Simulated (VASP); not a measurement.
VASP runs on Bi2Te3 (tetradymite) share one base input (PBE GGA, plane waves, VASP's PBE PAW potentials (set 64)) and change the settings named in each case.

File POSCAR:
```
Bi2Te3
10.2416820
  1.0000000000  -0.2138320639   0.0000000000
  1.0000000000   0.2138320639   0.0000000000
  0.9542757723   0.0000000000   0.3675347467
Bi Te
2 3
Cart
  1.1817103089   0.0000000000   0.1470138987
  1.7725654634   0.0000000000   0.2205208480
  0.0000000000   0.0000000000   0.0000000000
  0.6203979122  -0.0000000000   0.0771822968
  2.3338778601   0.0000000000   0.2903524499
```

### INCAR
```
NELM=100   ! most electronic steps
GGA=PE   ! PBE
LWAVE=.FALSE.
LCHARG=.FALSE.
PREC=Accurate
ALGO=Normal
ISMEAR=0   ! Gaussian
EDIFF=1E-7
SYSTEM=Bi2Te3
LMAXMIX=4   ! l cut-off of mixed one-centre charges
LASPH=.TRUE.   ! aspherical one-centre terms
LREAL=.FALSE.   ! projection in real space or not
ENCUT=550   ! plane-wave cut-off (eV)
SIGMA=0.05
ISIF=2   ! forces and stress, cell fixed
```

**KPOINTS**
```
Regular mesh
0
Gamma
5 5 5
0 0 0
```

POTCAR, in this order: Bi_d Te (PBE.64 set). Program: vasp_std.

| change | electronic steps |
|---|---|
| base run | 16 |
| LOPTICS = .TRUE., NBANDS = 25, NEDOS = 601 | 16 |
| LOPTICS = .TRUE., NBANDS = 26, NEDOS = 601 | 16 |
| LOPTICS = .TRUE., NBANDS = 28, NEDOS = 601 | 16 |
| LOPTICS = .TRUE., NBANDS = 32, NEDOS = 601 | 16 |
| LOPTICS = .TRUE., NBANDS = 40, NEDOS = 601 | 14 |
| LOPTICS = .TRUE., NBANDS = 56, NEDOS = 601 | 16 |
| LOPTICS = .TRUE., NBANDS = 88, NEDOS = 601 | 14 |

The compound is Bi2Te3 in the tetradymite structure. The cell was not relaxed at this level.
